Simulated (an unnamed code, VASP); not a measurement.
## One calculation of Ta2CF2, two programs

```
Ta C F
1.0
     3.09700    0.00000    0.00000
    -1.54850    2.68208    0.00000
     0.00000    0.00000   34.00000
Ta C F
2 1 2
Cartesian
  0.0000 1.7881 18.4213
  1.5485 0.8940 15.5787
  0.0000 0.0000 17.0000
  0.0000 0.0000 19.9405
  0.0000 0.0000 14.0595
```

Alike in both runs: task single point; functional PBE; dispersion D3(BJ); k mesh 15 × 15 × 1; occupations gaussian, width 0.1 eV; no spin polarisation.

|  | VASP | unnamed code |
| --- | --- | --- |
| version | VASP 6.6.1 | unnamed code |
| potentials or method | VASP PAW PBE potentials, release 64 (Ta_pv, C, F) | scalar-relativistic, plane waves, PAW |
| plane-wave cutoff (eV) | 520 | 420 |
| valence electrons in the cell | 40 | 44 |

The unnamed code gave:

* gap on the k mesh at the Fermi level (eV): none
* rms of the force components (eV/Å): 0.537
* work function, face that differs most (eV): 4.58

Task: What did VASP give for the same quantities?

Result: gap on the k mesh at the Fermi level (eV): none; rms of the force components (eV/Å): 0.528; work function, face that differs most (eV): 4.50.

Atom by atom the forces differ by 0.009 eV/Å (rms over components). A gap of «none» marks a metal or a gap that the smearing closes. The two sets of potentials don't hold the same shells in valence. The unnamed code warned: «slab_cell_height_set».

The runs have no spin-orbit coupling, so splittings on Ta are missing.

Cost of the runs:

|  | VASP | unnamed code |
| --- | --- | --- |
| wall time | not given | 7.5 s |
| run on | 1 core | 1 thread |
| processor | AMD EPYC 9R45 (Zen 5) | Intel Xeon 6975P-C (Granite Rapids) |
| launch command | `mpirun -np 1 vasp_std > vasp.out` | `dft run input.yaml --threads 1 --pin off --max-ram 3072MiB --backend cpu --events-out ev --progress --plain --runs-dir out` |

Each time is that of a single run on a shared host, so it is rough. A time includes anything else that the run computed. The unnamed code was a development build.
